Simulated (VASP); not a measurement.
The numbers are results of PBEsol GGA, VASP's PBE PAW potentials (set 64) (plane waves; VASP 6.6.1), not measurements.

Input for VASP

File POSCAR:
```
InP
1
   -0.0000000000     2.7007773231     2.7007773231
    2.7007773231     0.0000000000     2.7007773231
    2.7007773231     2.7007773231    -0.0000000000
In P
1 1
Direct
  1.0000000000   0.0000000000   1.0000000000
  0.2500000000   0.2500000000   0.2500000000
```

KPOINTS:
```
Regular mesh
0
G
8 8 8
0 0 0
```

### INCAR
```
# general
SYSTEM  = InP
PREC    = Accurate
ENCUT   = 500
LREAL   = .FALSE.
LASPH   = .TRUE.

# electronic loop
EDIFF   = 1E-6
NELM    = 100
ALGO    = Normal
LMAXMIX = 4

# smearing
ISMEAR  = 0
SIGMA   = 0.05

# functional
GGA     = PS

# ions
IBRION  = 2
NSW     = 40
ISIF    = 3
EDIFFG  = -0.02
PSTRESS = 300

# output
LWAVE   = .FALSE.
LCHARG  = .FALSE.
```

POTCAR, in this order: In_d P (PBE.64 set). Program: vasp_std.

Output of the run:

File OUTCAR:
```
 ion  position               nearest neighbor table
   1  0.000  0.000  0.000-   2 2.34   2 2.34   2 2.34   2 2.34
   2  0.250  0.250  0.250-   1 2.34   1 2.34   1 2.34   1 2.34
  LATTYP: Found a face centered cubic cell.
 ALAT       =     5.4015546462
 Subroutine PRICEL returns:
 Original cell was already a primitive cell.
 Subroutine GETGRP returns: Found 24 space group operations
The static configuration has the point symmetry T_d .
The dynamic configuration has the point symmetry T_d .
 Subroutine INISYM returns: Found 24 space group operations
 Subroutine IBZKPT returns following result:
 Found     29 irreducible k-points:

 Following reciprocal coordinates:
            Coordinates               Weight
  0.000000  0.000000  0.000000      1.000000
  0.125000  0.000000  0.000000      8.000000
  0.250000  0.000000  0.000000      8.000000
  0.375000  0.000000  0.000000      8.000000
  0.500000  0.000000  0.000000      4.000000
  0.125000  0.125000  0.000000      6.000000
  0.250000  0.125000  0.000000     24.000000
  0.375000  0.125000  0.000000     24.000000
  0.500000  0.125000  0.000000     24.000000
 -0.375000  0.125000  0.000000     24.000000
 -0.250000  0.125000  0.000000     24.000000
 -0.125000  0.125000  0.000000     12.000000
  0.250000  0.250000  0.000000      6.000000
  0.375000  0.250000  0.000000     24.000000
  0.500000  0.250000  0.000000     24.000000
 -0.375000  0.250000  0.000000     24.000000
 -0.250000  0.250000  0.000000     12.000000
  0.375000  0.375000  0.000000      6.000000
  0.500000  0.375000  0.000000     24.000000
 -0.375000  0.375000  0.000000     12.000000
  0.500000  0.500000  0.000000      3.000000
  0.375000  0.250000  0.125000     24.000000
  0.500000  0.250000  0.125000     48.000000
 -0.375000  0.250000  0.125000     24.000000
  0.500000  0.375000  0.125000     24.000000
 -0.375000  0.375000  0.125000     48.000000
 -0.250000  0.375000  0.125000     24.000000
 -0.375000  0.500000  0.125000     12.000000
 -0.250000  0.500000  0.250000      6.000000
   k-points           NKPTS =     29   k-points in BZ     NKDIM =     29   number of bands    NBANDS=     13
   number of dos      NEDOS =    301   number of ions     NIONS =      2
   total plane-waves  NPLWV =  21952
   dimension x,y,z NGX =    28 NGY =   28 NGZ =   28
   dimension x,y,z NGXF=    56 NGYF=   56 NGZF=   56
   ions per type =               1   1
   PREC   = accura    normal or accurate (medium, high low for compatibility)
   ISTART =      0    job   : 0-new  1-cont  2-samecut
   ICHARG =      2    charge: 1-file 2-atom 10-const
   ISPIN  =      1    spin polarized calculation?
   LNONCOLLINEAR =      F non collinear calculations
   LSORBIT =      F    spin-orbit coupling
   INIWAV =      1    electr: 0-lowe 1-rand  2-diag
   ENCUT  =  500.0 eV  36.75 Ry    6.06 a.u.   6.96  6.96  6.96*2*pi/ulx,y,z
   NELM   =    100;   NELMIN=  2; NELMDL= -5     # of ELM steps
   EDIFF  = 0.1E-05   stopping-criterion for ELM
   LREAL  =      F    real-space projection
   NLSPLINE    = F    spline interpolate recip. space projectors
   LMAXMIX     =    4 max onsite mixed and CHGCAR
   VOSKOWN=      0    Vosko Wilk Nusair interpolation
   EDIFFG = -.2E-01   stopping-criterion for IOM
   NSW    =     40    number of steps for IOM
   NBLOCK =      1;   KBLOCK =     40    inner block; outer block
   IBRION =      2    ionic relax: 0-MD 1-quasi-New 2-CG
   NFREE  =      1    steps in history (QN), initial steepest desc. (CG)
   ISIF   =      3    stress and relaxation
   ISYM   =      2    0-nonsym 1-usesym 2-fastsym
   TEIN   =    0.0    initial temperature
   TEBEG  =    0.0;   TEEND  =   0.0 temperature during run
   SMASS  =  -3.00    Nose mass-parameter (am)
...
```

OSZICAR:
```
       N       E                     dE             d eps       ncg     rms          rms(c)
DAV:   1     0.115470188696E+03    0.11547E+03   -0.85118E+03   754   0.162E+03
DAV:   2    -0.127984134500E+01   -0.11675E+03   -0.11324E+03   809   0.347E+02
DAV:   3    -0.868973804440E+01   -0.74099E+01   -0.73708E+01   957   0.927E+01
DAV:   4    -0.887342105357E+01   -0.18368E+00   -0.18361E+00   907   0.147E+01
DAV:   5    -0.888198362903E+01   -0.85626E-02   -0.85623E-02  1103   0.287E+00    0.837E+00
DAV:   6    -0.838108205985E+01    0.50090E+00   -0.78952E-01  1092   0.220E+01    0.471E+00
DAV:   7    -0.831024540537E+01    0.70837E-01   -0.31668E-01  1028   0.703E+00    0.143E+00
DAV:   8    -0.830608935992E+01    0.41560E-02   -0.32924E-02   979   0.294E+00    0.740E-01
DAV:   9    -0.830602791659E+01    0.61443E-04   -0.19578E-03  1076   0.714E-01    0.363E-01
DAV:  10    -0.830607348905E+01   -0.45572E-04   -0.29008E-04  1147   0.373E-01    0.175E-01
DAV:  11    -0.830608225202E+01   -0.87630E-05   -0.15251E-04  1077   0.248E-01    0.115E-01
DAV:  12    -0.830607727145E+01    0.49806E-05   -0.17887E-05   889   0.576E-02    0.183E-02
DAV:  13    -0.830607740275E+01   -0.13131E-06   -0.29539E-06   886   0.136E-02
   1 F= -.92861503E+00 E0= -.92861503E+00  d E =-.928615E+00
```

OUTCAR:
```
------------------------ aborting loop because EDIFF is reached ----------------------------------------
  FORCE on cell =-STRESS in cart. coord.  units (eV):
  Direction    XX          YY          ZZ          XY          YZ          ZX
  --------------------------------------------------------------------------------------
  Total        7.3675052      7.3675052      7.3675052     -0.0000000      0.0000000     -0.0000000
  in kB      299.5950983    299.5950983    299.5950983     -0.0000000      0.0000000     -0.0000000
  external PRESSURE =      -0.4049017 kB  Pullay stress =     300.0000000 kB
  volume of cell :       39.40
      direct lattice vectors                 reciprocal lattice vectors
     0.000000000  2.700777323  2.700777323    -0.185131886  0.185131886  0.185131886
     2.700777323  0.000000000  2.700777323     0.185131886 -0.185131886  0.185131886
     2.700777323  2.700777323  0.000000000     0.185131886  0.185131886 -0.185131886
  FREE ENERGIE OF THE ION-ELECTRON SYSTEM (eV)
  ---------------------------------------------------
  free  energy   TOTEN  =        -8.3060774028 eV

  energy  without entropy=       -8.3060774027  energy(sigma->0) =       -8.30607740
  enthalpy is  TOTEN    =        -0.9286150275 eV   P V=        7.3774623753

 reached required accuracy - stopping structural energy minimisation
```
(Selected blocks of OUTCAR.)

The structure was generated: InP was put into the zinc blende type (F-43m), which need not be its known phase. It was relaxed first under an external pressure of 30 GPa.
